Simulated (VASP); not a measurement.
Consider the following.

```
CELL_PARAMETERS angstrom
      0.00000     2.17000     2.17000
      2.17000     0.00000     2.17000
      2.17000     2.17000     0.00000
ATOMIC_POSITIONS crystal
  Be 0.25000 0.25000 0.25000
  Be 0.75000 0.75000 0.75000
  C  0.00000 0.00000 0.00000
```

Level of theory: PBE GGA, VASP's PBE PAW potentials (set 64) (plane waves; VASP 6.6.1). Run with 520 eV cut-off, 7×7×7 Γ-centred mesh, Gaussian smearing of 0.050 eV, potentials Be C.

Give the stress tensor in GPa (positive for a compressed cell).

```
-1.21   0.00   0.00
 0.00  -1.21   0.00
 0.00   0.00  -1.21
```
The pressure is its mean diagonal, -1.21 GPa.

The compound is Be2C in the antifluorite structure. The cell was not relaxed at this level.
